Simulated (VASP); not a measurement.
# Be4TeSe3 (R3m) in VASP: notebook

One crystal, Be4TeSe3, is run at these levels: PBE; tasks: relaxation of cell and atoms.

All numbers are computed with VASP 6.6.1; they aren't measurements. Logs are shortened: lines on timing, memory, paths and dates and some standing lists are left out, and cuts for length are marked.

### Step 1. Starting point

The structure is trigonal, space group R3m (No. 160). Conventional cell: a = 3.690 Å, b = 3.690 Å, c = 36.100 Å, α = 90.00°, β = 90.00°, γ = 120.00°. Around Be (site symmetry 3m) lie 3 Se at 2.24 Å and 1 Te at 2.33 Å. Around Be (site symmetry 3m) lie 4 Se at 2.26 Å. Be (site symmetry 3m) is surrounded by 1 Se at 2.26 Å and 3 Te at 2.26 Å. Be (site symmetry 3m) is surrounded by 4 Se at 2.26 Å. Te (site symmetry 3m) has 4 Be at 2.26 to 2.33 Å as nearest neighbours. Se (site symmetry 3m) has 4 Be at 2.24 to 2.26 Å as nearest neighbours. Se (site symmetry 3m) is surrounded by 4 Be at 2.26 Å. Se (site symmetry 3m) is surrounded by 4 Be at 2.26 Å.

The cell was built by a generator and needn't be a form met in nature.

### Step 2. Relaxation of cell and atoms, PBE

The input, INCAR:

```
SYSTEM = Be4TeSe3
PREC     = Normal         ! precision mode
ENCUT    = 520            ! plane-wave cutoff, eV
EDIFF    = 1E-4           ! SCF threshold, eV
ISMEAR   = 0              ! smearing method
SIGMA    = 0.15           ! smearing width, eV
LREAL    = .False.        ! projectors in reciprocal space
LASPH    = .True.         ! aspherical terms in the spheres
NELM     = 60             ! most SCF steps
ALGO     = Fast           ! electronic algorithm
ISIF     = 3              ! what is computed and relaxed
LWAVE    = .False.        ! write WAVECAR
LCHARG   = .False.        ! write CHGCAR
GGA      = PE             ! functional
IBRION   = 2              ! ionic algorithm
NSW      = 24             ! ionic steps
EDIFFG   = -0.08          ! ionic threshold
```

The input, KPOINTS:

```
regular mesh
0
Gamma
  4 4 4
  0 0 0
```

The input, POSCAR:

```
Be4TeSe3
1.0
    1.8450000000      1.0652112500     12.0333333300
   -1.8450000000      1.0652112500     12.0333333300
    0.0000000000     -2.1304224900     12.0333333300
Be Te Se
4 1 3
Direct
    0.0645000000      0.0645000000      0.0645000000
    0.8125000000      0.8125000000      0.8125000000
    0.3125000000      0.3125000000      0.3125000000
    0.5625000000      0.5625000000      0.5625000000
    0.0000000000      0.0000000000      0.0000000000
    0.7500000000      0.7500000000      0.7500000000
    0.2500000000      0.2500000000      0.2500000000
    0.5000000000      0.5000000000      0.5000000000
```

Potentials or basis: VASP PAW PBE potentials, release 64 (Be, Te, Se).

On the command line:

```sh
> cat potpaw_PBE.64/Be/POTCAR potpaw_PBE.64/Te/POTCAR potpaw_PBE.64/Se/POTCAR > POTCAR
> mpirun -np 1 vasp_std > vasp.out
```

OUTCAR:

```text
SYSTEM = Be4TeSe3
   PREC = Normal
   ENCUT = 520
   EDIFF = 1E-4
   ISMEAR = 0
   LREAL = .False.
   LASPH = .True.
   NELM = 60
   ISIF = 3
   GGA = PE
   IBRION = 2
   NSW = 24
   EDIFFG = -0.08

 ion  position               nearest neighbor table
   1  0.065  0.065  0.065-   6 2.24   6 2.24   6 2.24   5 2.33
   2  0.812  0.812  0.812-   6 2.26   8 2.26   8 2.26   8 2.26
   3  0.312  0.312  0.312-   7 2.26   5 2.26   5 2.26   5 2.26
   4  0.562  0.562  0.562-   8 2.26   7 2.26   7 2.26   7 2.26
   5  0.000  0.000  0.000-   3 2.26   3 2.26   3 2.26   1 2.33
   6  0.750  0.750  0.750-   1 2.24   1 2.24   1 2.24   2 2.26
   7  0.250  0.250  0.250-   3 2.26   4 2.26   4 2.26   4 2.26
   8  0.500  0.500  0.500-   4 2.26   2 2.26   2 2.26   2 2.26

  LATTYP: Found a trigonal (rhomboedric) cell.
 ALAT       =    12.2204668912
 COS(alpha) =     0.9544123569

  Lattice vectors:

 A1 = (   1.8450000000,   1.0652112500,  12.0333333300)
 A2 = (  -1.8450000000,   1.0652112500,  12.0333333300)
 A3 = (   0.0000000000,  -2.1304224900,  12.0333333300)

Analysis of symmetry for initial positions (statically):
=====================================================================
 Subroutine PRICEL returns:
 Original cell was already a primitive cell.

 Routine SETGRP: Setting up the symmetry group for a
 trigonal (rhombohedral) supercell.

 Subroutine GETGRP returns: Found  6 space group operations
 (whereof  6 operations were pure point group operations)
 out of a pool of 12 trial point group operations.

The static configuration has the point symmetry C_3v.

Analysis of symmetry for dynamics (positions and initial velocities):
=====================================================================
 Subroutine PRICEL returns:
 Original cell was already a primitive cell.

 Routine SETGRP: Setting up the symmetry group for a
 trigonal (rhombohedral) supercell.

 Subroutine GETGRP returns: Found  6 space group operations
 (whereof  6 operations were pure point group operations)
 out of a pool of 12 trial point group operations.

The dynamic configuration has the point symmetry C_3v.

 Subroutine INISYM returns: Found  6 space group operations
 (whereof  6 operations are pure point group operations),
 and found     1 'primitive' translations

----------------------------------------------------------------------------------------

                                     Primitive cell

  volume of cell :     141.8957

  direct lattice vectors                    reciprocal lattice vectors
     1.845000000  1.065211250 12.033333330     0.271002710  0.156463488  0.027700831
    -1.845000000  1.065211250 12.033333330    -0.271002710  0.156463488  0.027700831
     0.000000000 -2.130422490 12.033333330     0.000000000 -0.312926975  0.027700831

  length of vectors
    12.220466891 12.220466891 12.220466890     0.314150645  0.314150645  0.314150645

  position of ions in fractional coordinates (direct lattice)
     0.064500000  0.064500000  0.064500000
     0.812500000  0.812500000  0.812500000
     0.312500000  0.312500000  0.312500000
     0.562500000  0.562500000  0.562500000
     0.000000000  0.000000000  0.000000000
     0.750000000  0.750000000  0.750000000
     0.250000000  0.250000000  0.250000000
     0.500000000  0.500000000  0.500000000

  ion indices of the primitive-cell ions
   primitive index   ion index
                 1           1
                 2           2
                 3           3
                 4           4
                 5           5
                 6           6
                 7           7
                 8           8

----------------------------------------------------------------------------------------

 KPOINTS: regular mesh

Automatic generation of k-mesh.
 Grid dimensions read from file:
 generate k-points for:    4    4    4

 Generating k-lattice:

  Cartesian coordinates                     Fractional coordinates (reciprocal lattice)
     0.067750678  0.039115872  0.006925208     0.250000000  0.000000000 -0.000000000
    -0.067750678  0.039115872  0.006925208     0.000000000  0.250000000 -0.000000000
     0.000000000 -0.078231744  0.006925208     0.000000000  0.000000000  0.250000000

  Length of vectors
     0.078537661  0.078537661  0.078537661

  Shift w.r.t. Gamma in fractional coordinates (k-lattice)
     0.000000000  0.000000000  0.000000000

 Subroutine IBZKPT returns following result:
 ===========================================

 Found     13 irreducible k-points:

 Following reciprocal coordinates:
            Coordinates               Weight
  0.000000  0.000000  0.000000      1.000000
  0.250000  0.000000 -0.000000      6.000000
  0.500000  0.000000 -0.000000      3.000000
  0.250000  0.250000 -0.000000      6.000000
  0.500000  0.250000 -0.000000     12.000000
 -0.250000  0.250000  0.000000      6.000000
  0.500000  0.500000 -0.000000      3.000000
  0.250000  0.250000  0.250000      2.000000
  0.500000  0.250000  0.250000      6.000000
 -0.250000  0.250000  0.250000      6.000000
  0.500000  0.500000  0.250000      6.000000
 -0.250000  0.500000  0.250000      6.000000
  0.500000  0.500000  0.500000      1.000000
   k-points           NKPTS =     13   k-points in BZ     NKDIM =     13   number of bands    NBANDS=     21
   number of dos      NEDOS =    301   number of ions     NIONS =      8
   total plane-waves  NPLWV = 343000
   dimension x,y,z NGX =    70 NGY =   70 NGZ =   70
   dimension x,y,z NGXF=   140 NGYF=  140 NGZF=  140
   ions per type =               4   1   3
   NGX,Y,Z   is equivalent  to a cutoff of   9.52,  9.52,  9.52 a.u.
   NGXF,Y,Z  is equivalent  to a cutoff of  19.05, 19.05, 19.05 a.u.
 SYSTEM =  Be4TeSe3
   PREC   = normal    normal or accurate (medium, high low for compatibility)
   ISTART =      0    job   : 0-new  1-cont  2-samecut
   ICHARG =      2    charge: 1-file 2-atom 10-const
   ISPIN  =      1    spin polarized calculation?
   LNONCOLLINEAR =      F non collinear calculations
   LSORBIT =      F    spin-orbit coupling
   LASPH  =      T    aspherical Exc in radial PAW
   ENCUT  =  520.0 eV  38.22 Ry    6.18 a.u.  22.72 22.72 22.72*2*pi/ulx,y,z
   NELM   =     60;   NELMIN=  2; NELMDL= -5     # of ELM steps
   EDIFF  = 0.1E-03   stopping-criterion for ELM
   LREAL  =      F    real-space projection
   EDIFFG = -.8E-01   stopping-criterion for IOM
   NSW    =     24    number of steps for IOM
   IBRION =      2    ionic relax: 0-MD 1-quasi-New 2-CG
   NFREE  =      1    steps in history (QN), initial steepest desc. (CG)
   ISIF   =      3    stress and relaxation
   ISYM   =      2    0-nonsym 1-usesym 2-fastsym
   POTIM  = 0.5000    time-step for ionic-motion
   TEBEG  =    0.0;   TEEND  =   0.0 temperature during run
   PSTRESS=    0.0 pullay stress
   NELECT =      32.0000    total number of electrons
   NUPDOWN=      -1.0000    fix difference up-down
   EMIN   =  10.00;   EMAX   =-10.00  energy-range for DOS
   EFERMI =   0.00;   METHOD = LEGACY
   ISMEAR =     0;   SIGMA  =   0.15  broadening in eV -4-tet -1-fermi 0-gaus
   EFERMI_NEDOS =   21; number of points for ismear=-14 and -15
   IALGO  =     68    algorithm
   IMIX   =      4    mixing-type and parameters
     AMIX     =   0.40;   BMIX     =  1.00
     AMIX_MAG =   1.60;   BMIX_MAG =  1.00
  volume/ion in A,a.u.               =      17.74       119.69
  Fermi-wavevector in a.u.,A,eV,Ry     =   0.996480  1.883073 13.510197  0.992971
  Thomas-Fermi vector in A             =   2.128571
   LORBIT       =      0    0 simple, 1 ext, 2 COOP (PROOUT), +10 PAW based schemes
   GGA     = PE    functional components
   LHFCALC =     F    Hartree Fock is set to
   AEXX    =    0.0000 exact exchange contribution
   IVDW    =     0    specifies the selected vdW correction
   LEPSILON=     F    determine dielectric tensor
   LRPA    =     F    only Hartree local field effects (RPA)
 conjugate gradient relaxation of ions
 non-spin polarized calculation
 RMM-DIIS sequential band-by-band and
 Gauss-broadening in eV      SIGMA  =   0.15
  energy-cutoff  :      520.00
  volume of cell :      141.90
 maximum number of plane-waves:      3852
   NGX = 45   NGY = 45   NGZ = 45

--------------------------------------- Ionic step        1  -------------------------------------------

 number of electron      32.0000005 magnetization

 Free energy of the ion-electron system (eV)
  ---------------------------------------------------
  ext. energy  EPLUGINS =         0.00000000
  ---------------------------------------------------
  free energy    TOTEN  =       -33.53036207 eV

  energy without entropy =      -33.53036207  energy(sigma->0) =      -33.53036207

------------------------ aborting loop because EDIFF is reached ----------------------------------------

  FORCE on cell =-STRESS in cart. coord.  units (eV):
  Direction    XX          YY          ZZ          XY          YZ          ZX
  --------------------------------------------------------------------------------------
  -------------------------------------------------------------------------------------
  Total        4.8845923      4.8845923      3.1822802      0.0000000      0.0000000      0.0000000
  in kB       55.1530574     55.1530574     35.9318590      0.0000000      0.0000000      0.0000000
  external PRESSURE =      48.7459912 kB  Pullay stress =       0.0000000 kB
[... 111 lines left out ...]
  energy  without entropy=      -33.7266866077  energy(sigma->0) =      -33.72668661

--------------------------------------- Ionic step        4  -------------------------------------------

 number of electron      32.0000001 magnetization

 E-fermi :   4.7346     XC(G=0):  -9.1866

 val. band max:        4.0854478857   @ k =   0.0000   0.0000   0.0000
 cond. band min:       6.0566391308   @ k =   0.5000   0.5000  -0.0000
 fundamental gap:      1.9711912451
 Fermi energy:         4.7346328976

 k-point     1 :       0.0000    0.0000    0.0000
  band No.  band energies     occupation
      1      -9.8538      2.00000
      2      -9.4909      2.00000
      3      -9.0531      2.00000
      4      -7.8092      2.00000
      5      -1.8735      2.00000
      6       0.2619      2.00000
[... 466 lines left out ...]
  energy  without entropy=      -33.7982209240  energy(sigma->0) =      -33.79822092

--------------------------------------- Ionic step        8  -------------------------------------------

 number of electron      31.9999997 magnetization

 Free energy of the ion-electron system (eV)
  ---------------------------------------------------
  ext. energy  EPLUGINS =         0.00000000
  ---------------------------------------------------
  free energy    TOTEN  =       -33.80020977 eV

  energy without entropy =      -33.80020977  energy(sigma->0) =      -33.80020977

 E-fermi :   5.0173     XC(G=0):  -9.2132

 val. band max:        4.3714881494   @ k =   0.0000   0.0000   0.0000
 cond. band min:       6.0782083519   @ k =   0.5000   0.5000  -0.0000
 fundamental gap:      1.7067202025
 Fermi energy:         5.0173077002

 k-point     1 :       0.0000    0.0000    0.0000
  band No.  band energies     occupation
      1      -9.9315      2.00000
      2      -9.5025      2.00000
      3      -9.0572      2.00000
      4      -7.6268      2.00000
      5      -1.8631      2.00000
      6       0.2623      2.00000
[... 336 lines left out ...]
  FREE ENERGIE OF THE ION-ELECTRON SYSTEM (eV)
  ---------------------------------------------------
  free  energy   TOTEN  =       -33.8002097700 eV

  energy  without entropy=      -33.8002097699  energy(sigma->0) =      -33.80020977

 reached required accuracy - stopping structural energy minimisation
```

Run time: 7.4 min. Hardware: 1 thread of Intel Xeon 6975P-C (Granite Rapids), shared host; peak memory 0.78 GiB.

Results:

```yaml
Free_energy: -33.8002 eV
Relaxed_volume: 18.82 Å³/atom
Relaxed_cell: a = 12.413 Å, b = 12.413 Å, c = 12.413 Å, α = 17.48°, β = 17.48°, γ = 17.48°
Space_group_after_relaxing_to_0.05_Å: R3m (No. 160)
Energy_gained_by_relaxing: 33.7 meV/atom
Ionic_steps: 8
Pressure_after_relaxing: -0.1 GPa
Largest_force_after_relaxing: 0.028 eV/Å
Band_gap_on_the_k_mesh: 1.71 eV, indirect (least direct gap 2.62 eV)
```

Forces on the atoms (eV/Å):
```
Be   0.000  0.000 -0.016
Be   0.000  0.000  0.021
Be   0.000  0.000  0.019
Be   0.000  0.000  0.011
Te   0.000  0.000 -0.022
Se   0.000  0.000  0.016
Se   0.000  0.000 -0.001
Se   0.000  0.000 -0.028
```

The path:
```csv
step,energy change (eV),largest force (eV/Å),pressure (GPa),volume (Å³)
1,0.0000,1.1747,4.87,141.90
2,-0.1945,0.4404,-1.17,153.26
3,-0.1963,0.5068,-0.62,152.11
4,-0.2269,0.3190,-0.44,151.43
5,-0.2570,0.2501,0.21,149.75
6,-0.2672,0.1375,0.04,150.19
7,-0.2679,0.1155,0.03,150.33
8,-0.2698,0.0283,-0.12,150.53
```

Final structure:
```
Be Te Se
1.0
     1.88573    1.08873   12.22031
    -1.88573    1.08873   12.22031
     0.00000   -2.17745   12.22031
Be Te Se
4 1 3
Direct
  0.06713 0.06713 0.06713
  0.81412 0.81412 0.81412
  0.30833 0.30833 0.30833
  0.56150 0.56150 0.56150
  0.00025 0.00025 0.00025
  0.75286 0.75286 0.75286
  0.24751 0.24751 0.24751
  0.50030 0.50030 0.50030
```

Caveat: the k mesh is coarse (spacing up to 0.49 Å⁻¹), so the values aren't converged; spin-orbit coupling is left out, which moves the levels of the heavy elements; the relaxation stopped at a loose force limit of 0.08 eV/Å, so its end isn't a converged minimum.

(Part 1 of 2 ends here.)
